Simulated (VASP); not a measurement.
Computed with PBEsol GGA, VASP's PBE PAW potentials (set 64) (plane waves; VASP).

VASP input:

**POSCAR**
```
TlBi
1.0
  3.5006635296   0.0000000000   0.0000000000
 -1.7503317648   3.0316637042   0.0000000000
  0.0000000000   0.0000000000  11.2113076614
Tl Bi
2 2
Cart
  0.0000000000   0.0000000000  11.2113076614
  0.0000000000   0.0000000000   5.6056538307
 -0.0000017503   2.0211101467   2.8028269153
  1.7503335151   1.0105535575   8.4084807460
```

### INCAR
```
SYSTEM = TlBi
PREC = Accurate
ENCUT = 400
EDIFF = 1E-7
NELM = 100
ALGO = Normal
LREAL = .FALSE.
LASPH = .TRUE.
ISMEAR = 0
SIGMA = 0.05
GGA = PS
LMAXMIX = 4
LWAVE = .FALSE.
LCHARG = .FALSE.
LORBIT = 11
ICHARG = 11
```

File KPOINTS:
```
k-points along high-symmetry lines
10
Line-mode
Reciprocal
  0.000000   0.000000   0.000000 ! GAMMA
  0.500000   0.000000   0.000000 ! M

  0.500000   0.000000   0.000000 ! M
  0.333333   0.333333   0.000000 ! K

  0.333333   0.333333   0.000000 ! K
  0.000000   0.000000   0.000000 ! GAMMA

  0.000000   0.000000   0.000000 ! GAMMA
  0.000000   0.000000   0.500000 ! A

  0.000000   0.000000   0.500000 ! A
  0.500000   0.000000   0.500000 ! L

  0.500000   0.000000   0.500000 ! L
  0.333333   0.333333   0.500000 ! H

  0.333333   0.333333   0.500000 ! H
  0.000000   0.000000   0.500000 ! A

  0.500000   0.000000   0.500000 ! L
  0.500000   0.000000   0.000000 ! M

  0.333333   0.333333   0.500000 ! H
  0.333333   0.333333   0.000000 ! K
```

POTCAR, in this order: Tl_d Bi_d (PBE.64 set). Program: vasp_std. Read from the step before: CHGCAR.

What VASP printed:

File OSZICAR:
```
       N       E                     dE             d eps       ncg     rms          rms(c)
DAV:   1     0.492052296304E+03    0.49205E+03   -0.25801E+04  5948   0.160E+03
DAV:   2     0.264714916740E+02   -0.46558E+03   -0.45963E+03  6182   0.455E+02
DAV:   3    -0.142879874725E+02   -0.40759E+02   -0.40195E+02  7094   0.148E+02
DAV:   4    -0.156632635822E+02   -0.13753E+01   -0.13694E+01  6588   0.275E+01
DAV:   5    -0.157212741205E+02   -0.58011E-01   -0.57998E-01  8456   0.545E+00
DAV:   6    -0.157224429695E+02   -0.11688E-02   -0.11688E-02  7593   0.662E-01
DAV:   7    -0.157224694820E+02   -0.26513E-04   -0.26513E-04  8577   0.916E-02
DAV:   8    -0.157224698456E+02   -0.36361E-06   -0.36357E-06  7517   0.115E-02
DAV:   9    -0.157224698526E+02   -0.70168E-08   -0.63836E-08  4803   0.176E-03
   1 F= -.15722470E+02 E0= -.15720230E+02  d E =-.447975E-02
```

**OUTCAR**
```
 val. band max:        7.3522164519   @ k =   0.3333   0.3333   0.5000

 cond. band min:       7.3610534485   @ k =   0.3889   0.2222   0.0000



 k-point     1 :       0.0000    0.0000    0.0000
  band No.  band energies     occupation
      1     -15.7216      2.00000
      2     -15.7216      2.00000
      3     -15.7215      2.00000
      4     -15.7215      2.00000
      5     -15.6977      2.00000
      6     -15.6965      2.00000
      7     -15.6135      2.00000
      8     -15.6134      2.00000
      9     -15.6130      2.00000
     10     -15.6130      2.00000
     11      -5.6863      2.00000
     12      -5.3265      2.00000
     13      -4.4271      2.00000
     14      -4.3753      2.00000
     15      -4.3190      2.00000
     16      -4.3190      2.00000
     17      -4.3166      2.00000
     18      -4.3166      2.00000
     19      -4.0673      2.00000
     20      -4.0673      2.00000
     21      -4.0651      2.00000
     22      -4.0651      2.00000
     23      -1.6841      2.00000
     24       0.1370      2.00000
     25       2.9096      2.00000
     26       7.8741      0.00000
     27       8.7904      0.00000
     28      11.4323      0.00000
     29      11.4323      0.00000
     30      11.6247      0.00000
     31      11.6247      0.00000
     32      15.1601      0.00000
     33      15.4254      0.00000

 k-point     2 :       0.0556    0.0000    0.0000
  band No.  band energies     occupation
      1     -15.7222      2.00000
      2     -15.7221      2.00000
      3     -15.7174      2.00000
      4     -15.7173      2.00000
      5     -15.6950      2.00000
      6     -15.6938      2.00000
      7     -15.6155      2.00000
      8     -15.6152      2.00000
      9     -15.6139      2.00000
     10     -15.6136      2.00000
     11      -5.6416      2.00000
     12      -5.2888      2.00000
     13      -4.4173      2.00000
     14      -4.3627      2.00000
     15      -4.3203      2.00000
     16      -4.3199      2.00000
...
```

The density is held fixed in this step, so its total energy and stress have no physical meaning. Unless said otherwise, spin-orbit coupling is left out, though it shifts the bands of the heavy elements here.

The structure was generated: TlBi was put into the NiAs type (P6_3/mmc), which need not be its known phase. It was relaxed first, and this stretched the cell to c/a = 3.2: the symmetry is kept, but the atoms now form close-packed layers with twelve near neighbours each, no longer the six-fold coordination of NiAs.

The result is a metal. The "val. band max" and "cond. band min" in OUTCAR are only the levels just below and above the Fermi level, and their difference is no band gap.
